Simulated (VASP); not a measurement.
All values below come from PBE GGA, VASP's PBE PAW potentials (set 64) (plane waves; VASP).

Input for VASP

### INCAR
```
# general
SYSTEM  = AlMg31O32
PREC    = Normal
ENCUT   = 400
LREAL   = Auto
LASPH   = .TRUE.
ISYM    = 0
NELECT  = 255.0

# electronic loop
EDIFF   = 1E-5
NELM    = 100
NELMIN  = 4
ALGO    = Fast

# smearing
ISMEAR  = 0
SIGMA   = 0.05

# functional
GGA     = PE

# spin
ISPIN   = 2
MAGMOM  = 64*0.0156
NUPDOWN = 1

# ions
IBRION  = 2
NSW     = 60
ISIF    = 2
EDIFFG  = -0.03

# output
LWAVE   = .FALSE.
LCHARG  = .FALSE.
LORBIT  = 10
```

File KPOINTS:
```
Automatic mesh
0
Gamma
1 1 1
0 0 0
```

**POSCAR**
```
AlMg31O32
1.0
  8.4869590160   0.0000000000   0.0000000000
  0.0000000000   8.4869590160   0.0000000000
  0.0000000000   0.0000000000   8.4869590160
Mg O Al
31 32 1
Cartesian
  4.2434795080   0.0000000000   0.0000000000
  6.3652192620   2.1217397540   0.0000000000
  6.3652192620   0.0000000000   2.1217397540
  0.0000000000   0.0000000000   0.0000000000
  2.1217397540   2.1217397540   0.0000000000
  4.2434795080   4.2434795080   0.0000000000
  6.3652192620   6.3652192620   0.0000000000
  2.1217397540   0.0000000000   2.1217397540
  4.2189946312   2.0783374456   2.1648025840
  6.3542371370   4.2312582870   2.1370162802
  4.2434795080   0.0000000000   4.2434795080
  6.3923945048   2.1027883745   4.2916769483
  6.3652192620   0.0000000000   6.3652192620
  0.0000000000   4.2434795080   0.0000000000
  2.1217397540   6.3652192620   0.0000000000
  0.0000000000   2.1217397540   2.1217397540
  2.0904143883   4.2660802799   2.1335790618
  4.2519749540   6.3757176303   2.1022706700
  0.0000000000   0.0000000000   4.2434795080
  2.1617642527   2.1136941169   4.2487329356
  6.3190926397   6.3482283700   4.2368851408
  2.1217397540   0.0000000000   6.3652192620
  4.2620404874   2.0794831851   6.3658472970
  6.3340551485   4.2798036926   6.3605005128
  0.0000000000   6.3652192620   2.1217397540
  0.0000000000   4.2434795080   4.2434795080
  2.1403092203   6.4052946825   4.2260897290
  0.0000000000   2.1217397540   6.3652192620
  2.1670261673   4.2120098640   6.4111846320
  4.2793963186   6.3554253113   6.4089016401
  0.0000000000   6.3652192620   6.3652192620
  6.3652192620   2.1217397540   2.1217397540
  0.0000000000   4.2434795080   2.1217397540
  0.0000000000   2.1217397540   4.2434795080
  2.1217397540   2.1217397540   2.1217397540
  4.2321579047   4.2268959901   2.1230722066
  6.3652192620   6.3652192620   2.1217397540
  0.0000000000   0.0000000000   2.1217397540
  4.2007306954   2.0745692358   4.2084453412
  6.3699210373   4.2905821305   4.2835294676
  0.0000000000   6.3652192620   4.2434795080
  6.3652192620   2.1217397540   6.3652192620
  0.0000000000   4.2434795080   6.3652192620
  0.0000000000   2.1217397540   0.0000000000
  2.1217397540   6.3652192620   2.1217397540
  4.2434795080   0.0000000000   2.1217397540
  2.1335960357   4.2198348402   4.2610984349
  4.2541391285   6.3844591981   4.2475447614
  6.3652192620   0.0000000000   4.2434795080
  2.1217397540   2.1217397540   6.3652192620
  4.2557177029   4.2906924610   6.3819131104
  6.3652192620   6.3652192620   6.3652192620
  0.0000000000   0.0000000000   6.3652192620
  4.2434795080   2.1217397540   0.0000000000
  6.3652192620   4.2434795080   0.0000000000
  0.0000000000   6.3652192620   0.0000000000
  2.1217397540   0.0000000000   4.2434795080
  2.1217397540   6.3652192620   6.3652192620
  4.2434795080   0.0000000000   6.3652192620
  2.1217397540   4.2434795080   0.0000000000
  4.2434795080   6.3652192620   0.0000000000
  6.3652192620   0.0000000000   0.0000000000
  2.1217397540   0.0000000000   0.0000000000
  4.2381242369   4.2157016911   4.2823582673
```

POTCAR, in this order: Mg O Al (PBE.64 set). Program: vasp_gam.

### Question
What will the output report for the number of irreducible k-points (NKPTS), largest plane-wave count, FFT grid (NGX, NGY, NGZ)?

### Answer

| Item | Value |
|---|---|
| number of irreducible k-points (NKPTS) | 1 |
| largest plane-wave count | 5534 |
| FFT grid (NGX, NGY, NGZ) | 42 × 42 × 42 |

The cell is a supercell with a defect, built from MgO (rock salt): Al_Mg, charge +2.
